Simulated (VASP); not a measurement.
# AsP in VASP: a series of runs

AsP is run at these levels: PBEsol, HSE06, PBE0; tasks: single point.

Program: VASP 6.6.1. These are calculated values, not measurements. Logs are shortened: lines on timing, memory, paths and dates and some standing lists are left out, and cuts for length are marked.

## 1. The cell of the first run

The cell holds a slab with vacuum, 2 atoms: a = 3.401 Å, b = 3.401 Å, c = 25.800 Å, α = 90.00°, β = 90.00°, γ = 120.00°.

## 2. Single point, PBEsol

INCAR

```
SYSTEM = AsP
PREC = Accurate ; ENCUT = 520
EDIFF = 1E-7 ; ISMEAR = 0
SIGMA = 0.01 ; LREAL = .FALSE.
LASPH = .TRUE. ; NELM = 80
ALGO = Normal ; ISIF = 2
LWAVE = .FALSE. ; LCHARG = .FALSE.
LDIPOL = .TRUE. ; IDIPOL = 3
DIPOL = 0.5 0.5 0.500 ; GGA = PS
NBANDS = 12 ; LUSENCCL = .FALSE.
```

KPOINTS

```
Automatic mesh
0
G
  3 3 1
  0 0 0
```

POSCAR

```
AsP
1.0
    3.4011980971      0.0000000000      0.0000000000
   -1.7005990485      2.9455239554      0.0000000000
    0.0000000000      0.0000000000     25.8000000000
P As
1 1
Direct
    0.3333333333      0.6666666667      0.4744223159
    0.6666666667      0.3333333333      0.5255776841
```

Potentials or basis: VASP PAW PBE potentials, release 64 (P, As).

The run is started by

```console
cat potpaw_PBE.64/P/POTCAR potpaw_PBE.64/As/POTCAR > POTCAR
mpirun -np 1 vasp_std > vasp.out
```

OUTCAR:

```text
SYSTEM = AsP
   PREC = Accurate
   ENCUT = 520
   EDIFF = 1E-7
   ISMEAR = 0
   LREAL = .FALSE.
   LASPH = .TRUE.
   NELM = 80
   ISIF = 2
   GGA = PS

 ion  position               nearest neighbor table
   1  0.333  0.667  0.474-   2 2.37   2 2.37   2 2.37
   2  0.667  0.333  0.526-   1 2.37   1 2.37   1 2.37

  LATTYP: Found a hexagonal cell.
 ALAT       =     3.4011980971
 C/A-ratio  =     7.5855622823

  Lattice vectors:

 A1 = (   3.4011980971,   0.0000000000,   0.0000000000)
 A2 = (  -1.7005990485,   2.9455239554,   0.0000000000)
 A3 = (   0.0000000000,   0.0000000000,  25.8000000000)

Analysis of symmetry for initial positions (statically):
=====================================================================
 Subroutine PRICEL returns:
 Original cell was already a primitive cell.

 Routine SETGRP: Setting up the symmetry group for a
 hexagonal supercell.

 Subroutine GETGRP returns: Found  6 space group operations
 (whereof  6 operations were pure point group operations)
 out of a pool of 24 trial point group operations.

The static configuration has the point symmetry C_3v.

Analysis of symmetry for dynamics (positions and initial velocities):
=====================================================================
 Subroutine PRICEL returns:
 Original cell was already a primitive cell.

 Routine SETGRP: Setting up the symmetry group for a
 hexagonal supercell.

 Subroutine GETGRP returns: Found  6 space group operations
 (whereof  6 operations were pure point group operations)
 out of a pool of 24 trial point group operations.

The dynamic configuration has the point symmetry C_3v.

 Subroutine INISYM returns: Found  6 space group operations
 (whereof  6 operations are pure point group operations),
 and found     1 'primitive' translations

----------------------------------------------------------------------------------------

                                     Primitive cell

  volume of cell :     258.4724

  direct lattice vectors                    reciprocal lattice vectors
     3.401198097  0.000000000  0.000000000     0.294014042  0.169749086 -0.000000000
    -1.700599048  2.945523955  0.000000000     0.000000000  0.339498173  0.000000000
     0.000000000  0.000000000 25.800000000     0.000000000 -0.000000000  0.038759690

  length of vectors
     3.401198097  3.401198097 25.800000000     0.339498173  0.339498173  0.038759690

  position of ions in fractional coordinates (direct lattice)
     0.333333333  0.666666667  0.474422316
     0.666666667  0.333333333  0.525577684

  ion indices of the primitive-cell ions
   primitive index   ion index
                 1           1
                 2           2

----------------------------------------------------------------------------------------

 KPOINTS: Automatic mesh

Automatic generation of k-mesh.
 Grid dimensions read from file:
 generate k-points for:    3    3    1

 Generating k-lattice:

  Cartesian coordinates                     Fractional coordinates (reciprocal lattice)
     0.098004681  0.056583029 -0.000000000     0.333333333 -0.000000000  0.000000000
     0.000000000  0.113166058  0.000000000     0.000000000  0.333333333  0.000000000
     0.000000000 -0.000000000  0.038759690     0.000000000  0.000000000  1.000000000

  Length of vectors
     0.113166058  0.113166058  0.038759690

  Shift w.r.t. Gamma in fractional coordinates (k-lattice)
     0.000000000  0.000000000  0.000000000

 Subroutine IBZKPT returns following result:
 ===========================================

 Found      3 irreducible k-points:

 Following reciprocal coordinates:
            Coordinates               Weight
  0.000000  0.000000  0.000000      1.000000
  0.333333  0.000000  0.000000      6.000000
  0.333333  0.333333  0.000000      2.000000
   k-points           NKPTS =      3   k-points in BZ     NKDIM =      3   number of bands    NBANDS=     12
   number of dos      NEDOS =    301   number of ions     NIONS =      2
   total plane-waves  NPLWV = 150528
   dimension x,y,z NGX =    28 NGY =   28 NGZ =  192
   dimension x,y,z NGXF=    56 NGYF=   56 NGZF=  384
   ions per type =               1   1
   NGX,Y,Z   is equivalent  to a cutoff of  13.69, 13.69, 12.37 a.u.
   NGXF,Y,Z  is equivalent  to a cutoff of  27.37, 27.37, 24.74 a.u.
 SYSTEM =  AsP
   PREC   = accura    normal or accurate (medium, high low for compatibility)
   ISTART =      0    job   : 0-new  1-cont  2-samecut
   ICHARG =      2    charge: 1-file 2-atom 10-const
   ISPIN  =      1    spin polarized calculation?
   LNONCOLLINEAR =      F non collinear calculations
   LSORBIT =      F    spin-orbit coupling
   LASPH  =      T    aspherical Exc in radial PAW
   ENCUT  =  520.0 eV  38.22 Ry    6.18 a.u.   6.32  6.32 47.97*2*pi/ulx,y,z
   NELM   =     80;   NELMIN=  2; NELMDL= -5     # of ELM steps
   EDIFF  = 0.1E-06   stopping-criterion for ELM
   LREAL  =      F    real-space projection
   EDIFFG = 0.1E-05   stopping-criterion for IOM
   NSW    =      0    number of steps for IOM
   IBRION =     -1    ionic relax: 0-MD 1-quasi-New 2-CG
   NFREE  =      0    steps in history (QN), initial steepest desc. (CG)
   ISIF   =      2    stress and relaxation
   ISYM   =      2    0-nonsym 1-usesym 2-fastsym
   POTIM  = 0.5000    time-step for ionic-motion
   TEBEG  =    0.0;   TEEND  =   0.0 temperature during run
   PSTRESS=    0.0 pullay stress
   NELECT =      10.0000    total number of electrons
   NUPDOWN=      -1.0000    fix difference up-down
   EMIN   =  10.00;   EMAX   =-10.00  energy-range for DOS
   EFERMI =   0.00;   METHOD = LEGACY
   ISMEAR =     0;   SIGMA  =   0.01  broadening in eV -4-tet -1-fermi 0-gaus
   EFERMI_NEDOS =   21; number of points for ismear=-14 and -15
   IALGO  =     38    algorithm
   IMIX   =      4    mixing-type and parameters
     AMIX     =   0.40;   BMIX     =  1.00
     AMIX_MAG =   1.60;   BMIX_MAG =  1.00
  volume/ion in A,a.u.               =     129.24       872.13
  Fermi-wavevector in a.u.,A,eV,Ry     =   0.553694  1.046331  4.171239  0.306577
  Thomas-Fermi vector in A             =   1.586679
   LORBIT       =      0    0 simple, 1 ext, 2 COOP (PROOUT), +10 PAW based schemes
   GGA     = PS    functional components
   LHFCALC =     F    Hartree Fock is set to
   AEXX    =    0.0000 exact exchange contribution
   IVDW    =     0    specifies the selected vdW correction
   LEPSILON=     F    determine dielectric tensor
   LRPA    =     F    only Hartree local field effects (RPA)
 non-spin polarized calculation
 Gauss-broadening in eV      SIGMA  =   0.01
  energy-cutoff  :      520.00
  volume of cell :      258.47
 maximum number of plane-waves:      7031
 NGX is ok and might be reduce to    28
   NGX = 13   NGY = 13   NGZ = 95

 dipolmoment           0.000000      0.000000      0.000007 electrons x Angstroem

 number of electron      10.0000001 magnetization

 dipolmoment           0.000000      0.000000     -0.025991 electrons x Angstroem

 Free energy of the ion-electron system (eV)
  ---------------------------------------------------
  ext. energy  EPLUGINS =         0.00000000
  ---------------------------------------------------
  free energy    TOTEN  =        -9.99806574 eV

  energy without entropy =       -9.99806574  energy(sigma->0) =       -9.99806574

 E-fermi :  -3.7113     XC(G=0):  -2.0375

 val. band max:       -3.8247575790   @ k =   0.0000   0.0000   0.0000
 cond. band min:      -2.1847234689   @ k =   0.3333   0.0000   0.0000
 fundamental gap:      1.6400341101
 Fermi energy:        -3.7112650520

 k-point     1 :       0.0000    0.0000    0.0000
  band No.  band energies     occupation
      1     -17.8899      2.00000
      2     -10.7070      2.00000
      3      -4.5303      2.00000
      4      -3.8248      2.00000
      5      -3.8248      2.00000
      6      -0.9660      0.00000
      7      -0.0561      0.00000
      8      -0.0561      0.00000
      9       0.9883      0.00000
     10       1.4932      0.00000
     11       1.7881      0.00000
     12       2.1696      0.00000

 k-point     2 :       0.3333    0.0000    0.0000
  band No.  band energies     occupation
      1     -16.2664      2.00000
      2     -11.2693      2.00000
      3      -7.9102      2.00000
      4      -5.5747      2.00000
      5      -4.4675      2.00000
      6      -2.1847      0.00000
      7       0.0620      0.00000
      8       1.1734      0.00000
      9       2.7040      0.00000
     10       3.1139      0.00000
     11       3.5142      0.00000
     12       4.0044      0.00000

 k-point     3 :       0.3333    0.3333    0.0000
  band No.  band energies     occupation
      1     -13.9983      2.00000
      2     -13.3817      2.00000
      3      -8.8970      2.00000
      4      -5.8637      2.00000
      5      -5.8217      2.00000
      6      -1.9447      0.00000
      7       1.0726      0.00000
      8       1.2038      0.00000
      9       4.3466      0.00000
     10       5.2540      0.00000
     11       5.8748      0.00000
     12       5.9081      0.00000

------------------------ aborting loop because EDIFF is reached ----------------------------------------

 vacuum level on the upper side and lower side of the slab       (xc-potential included)        -0.240         0.221

  FORCE on cell =-STRESS in cart. coord.  units (eV):
  Direction    XX          YY          ZZ          XY          YZ          ZX
  --------------------------------------------------------------------------------------
  -------------------------------------------------------------------------------------
  Total        2.0544434      2.0544434     -0.5125732      0.0000000     -0.0000000     -0.0000000
  in kB       12.7347543     12.7347543     -3.1772565      0.0000000     -0.0000000     -0.0000000
  external PRESSURE =       7.4307507 kB  Pullay stress =       0.0000000 kB

 VOLUME and BASIS-vectors are now :
 -----------------------------------------------------------------------------
  energy-cutoff  :      520.00
  volume of cell :      258.47
      direct lattice vectors                 reciprocal lattice vectors
     3.401198097  0.000000000  0.000000000     0.294014042  0.169749086 -0.000000000
    -1.700599048  2.945523955  0.000000000     0.000000000  0.339498173  0.000000000
     0.000000000  0.000000000 25.800000000     0.000000000 -0.000000000  0.038759690

 POSITION                                       TOTAL-FORCE (eV/Angst)
 -----------------------------------------------------------------------------------
     -0.00000      1.96368     12.24010         0.000000     -0.000000      0.385071
      1.70060      0.98184     13.55990        -0.000000      0.000000     -0.385071
 -----------------------------------------------------------------------------------
    total drift:                                0.000000      0.000000      0.000136

  FREE ENERGIE OF THE ION-ELECTRON SYSTEM (eV)
  ---------------------------------------------------
  free  energy   TOTEN  =        -9.9980657442 eV

  energy  without entropy=       -9.9980657442  energy(sigma->0) =       -9.99806574

 vacuum level on the upper side and lower side of the slab         1.372         1.844
```

Wall time 18 s (1 × NVIDIA H100 80GB with 1 thread of AMD EPYC 7R13 (Zen 3), shared host); peak memory 1.3 GiB.

Results:

```yaml
Free_energy: -9.9981 eV
Largest_force: 0.385 eV/Å
Band_gap_on_the_k_mesh: 1.64 eV (least direct gap 2.28 eV)
```

Forces in eV/Å, atoms in the order of the input:
```
P    0.000  0.000  0.385
As   0.000  0.000 -0.385
```

Caveat: the k points lie up to 0.71 Å⁻¹ apart; the PAW data sets were made with another functional, which shifts forces and pressure a little.

## 3. Single point, HSE06

POSCAR is that of step 2.

INCAR.step1

```
SYSTEM = AsP
  PREC = Accurate
  ENCUT = 520
  EDIFF = 1E-5
  ISMEAR = 0
  SIGMA = 0.01
  LREAL = .FALSE.
  LASPH = .TRUE.
  NELM = 80
  ALGO = Normal
  ISIF = 2
  LWAVE = .TRUE.
  LCHARG = .FALSE.
  LDIPOL = .TRUE.
  IDIPOL = 3
  DIPOL = 0.5 0.5 0.500
  NBANDS = 12
  GGA = PE
  LUSENCCL = .FALSE.
```

INCAR.step2

```
SYSTEM = AsP
  PREC = Accurate
  ENCUT = 520
  EDIFF = 1E-7
  ISMEAR = 0
  SIGMA = 0.01
  LREAL = .FALSE.
  LASPH = .TRUE.
  NELM = 80
  ALGO = Normal
  ISIF = 2
  LWAVE = .FALSE.
  LCHARG = .FALSE.
  LDIPOL = .TRUE.
  IDIPOL = 3
  DIPOL = 0.5 0.5 0.500
  GGA = PE
  LHFCALC = .TRUE.
  HFSCREEN = 0.2079
  PRECFOCK = Normal
  NBANDS = 12
  ISTART = 1
  LUSENCCL = .FALSE.
```

KPOINTS

```
regular mesh
0
G
  6 6 1
  0 0 0
```

Potentials or basis: VASP PAW PBE potentials, release 64 (P, As).

The run is started by

```console
cat potpaw_PBE.64/P/POTCAR potpaw_PBE.64/As/POTCAR > POTCAR
cp INCAR.step1 INCAR
mpirun -np 1 vasp_std > vasp.out
cp INCAR.step2 INCAR
mpirun -np 1 vasp_std > vasp.out
```

Run time: 7.2 min. Hardware: 1 × NVIDIA H100 80GB with 1 thread of AMD EPYC 7R13 (Zen 3), shared host; peak memory 1.3 GiB.

The run converged. Its results:

```
Free energy            : -11.9232 eV
Largest force          : 0.373 eV/Å
Band gap on the k mesh : 2.44 eV (least direct gap 3.12 eV)
```

Forces on the atoms (eV/Å):
```
P    0.000  0.000  0.373
As   0.000  0.000 -0.373
```

Levels at points of the mesh, in eV from the valence-band top:
```
           k point  band 1  band 2  band 3  band 4  band 5  band 6  band 7  band 8  band 9  band 10
(0.00, 0.00, 0.00)  -15.48   -7.60   -0.71    0.00    0.00    3.86    4.69    4.69    5.56     6.02
(0.50, 0.00, 0.00)  -12.30   -9.97   -3.78   -2.30   -1.73    2.74    4.01    5.95    7.10     9.60
```

Caveat: the PAW data sets were made with another functional, which shifts forces and pressure a little.

## 4. Single point, PBE0

POSCAR is that of step 3.

INCAR.step1

```
PREC = Accurate
ENCUT = 520
EDIFF = 1E-5
ISMEAR = 0
SIGMA = 0.01
LREAL = F
LASPH = T
NELM = 80
ALGO = Normal
ISIF = 2
LWAVE = T
LCHARG = F
LDIPOL = T
IDIPOL = 3
DIPOL = 0.5 0.5 0.500
NBANDS = 12
GGA = PE
LUSENCCL = F
```

INCAR.step2

```
PREC = Accurate
ENCUT = 520
EDIFF = 1E-6
ISMEAR = 0
SIGMA = 0.01
LREAL = F
LASPH = T
NELM = 80
ALGO = Normal
ISIF = 2
LWAVE = F
LCHARG = F
LDIPOL = T
IDIPOL = 3
DIPOL = 0.5 0.5 0.500
GGA = PE
LHFCALC = T
AEXX = 0.25
PRECFOCK = Normal
NBANDS = 12
ISTART = 1
LUSENCCL = F
```

KPOINTS

```
regular mesh
0
Gamma
  6 6 1
```

The run is started by

```console
cat potpaw_PBE.64/P/POTCAR potpaw_PBE.64/As/POTCAR > POTCAR
cp INCAR.step1 INCAR
mpirun -np 1 vasp_std > vasp.out
cp INCAR.step2 INCAR
mpirun -np 1 vasp_std > vasp.out
```

Run time: 2.6 min. Hardware: 1 × NVIDIA H100 80GB with 1 thread of AMD EPYC 7R13 (Zen 3), shared host; peak memory 1.3 GiB.

It converged, with:

| Item | Value |
| --- | --- |
| Free energy | -13.0848 eV |
| Largest force | 0.395 eV/Å |
| Band gap on the k mesh | 3.13 eV (least direct gap 3.84 eV) |

Forces in eV/Å, atoms in the order of the input:
```
P    0.000  0.000  0.395
As   0.000  0.000 -0.395
```

Levels at points of the mesh, in eV from the valence-band top:
```
           k point  band 1  band 2  band 3  band 4  band 5  band 6  band 7  band 8  band 9  band 10
(0.00, 0.00, 0.00)  -15.56   -7.68   -0.76    0.00    0.00    4.56    5.41    5.41    6.16     6.50
(0.50, 0.00, 0.00)  -12.38  -10.05   -3.83   -2.32   -1.77    3.44    4.72    6.70    7.81    10.25
```

Caveat: the PAW data sets were made with another functional, which shifts forces and pressure a little.

## 5. Overview

```csv
level,k mesh,grid for exact exchange (PRECFOCK),share of exact exchange,screening parameter,gap on the mesh (eV),largest force (eV/Å)
PBEsol,3 × 3 × 1,-,-,-,1.64,0.39
HSE06,6 × 6 × 1,Normal,0.25,0.2079 1/Å,2.44,0.37
PBE0,6 × 6 × 1,Normal,0.25,-,3.13,0.39
```

Alike in all rows: task single point; potentials or basis VASP PAW PBE potentials, release 64 (P, As); no spin polarisation; cell as given; cutoff (eV) 520; smearing gaussian 0.01 eV.

Caveats: some runs use coarse meshes; the PAW data sets were made with another functional, which shifts forces and pressure a little.

Total energies depend on the potentials used, so only differences within one code and one set of settings carry meaning.
